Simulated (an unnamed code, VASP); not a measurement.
## One calculation of SiTe2, two programs

```
Si Te
1.0
     3.74473    0.00000    0.00000
    -1.87236    3.24303    0.00000
     0.00000    0.00000   32.00000
Si Te
1 2
Direct
  0.00000 0.00000 0.50000
  0.33333 0.66667 0.55089
  0.66667 0.33333 0.44911
```

The cell was built by a generator and needn't be a form met in nature.

Alike in both runs: functional PBE; dispersion D3(BJ); k mesh 6 × 6 × 1; occupations gaussian, width 0.1 eV; no spin polarisation.

The unnamed code relaxed the structure, and its values are those at the end. VASP's run is a single point on that final structure, the one shown.

|  | VASP | unnamed code |
| --- | --- | --- |
| version | VASP 6.6.1 | unnamed code |
| potentials or method | VASP PAW PBE potentials, release 64 (Si, Te) | scalar-relativistic, plane waves, PAW |
| plane-wave cutoff (eV) | 520 | 420 |
| valence electrons in the cell | 16 | 36 |

|  | VASP | unnamed code | unnamed code less VASP |
| --- | --- | --- | --- |
| gap on the k mesh at the Fermi level (eV) | none | none | - |
| rms of the force components (eV/Å) | 0.011 | 0.002 | -0.0096 |
| work function, face that differs most (eV) | 4.64 | 4.64 | +0.001 |

A gap of «none» marks a metal or a gap that the smearing closes. With one functional, cell and mesh, what is left measures potentials, basis and numerics. The two sets of potentials don't hold the same shells in valence.

The runs have no spin-orbit coupling, so splittings on Te are missing.

Run times:

- unnamed code: 32 s of wall time on 1 thread of an Arm Neoverse V2, started by `dft run input.yaml --threads 1 --pin off --max-ram 2560MiB --backend cpu --events-out ev --progress --plain --runs-dir out`.

Each time is that of a single run on a host shared with other jobs, which can slow it. The unnamed code's time covers its whole relaxation, of 9 steps. The unnamed code was a development build. These times show the scale of the cost.
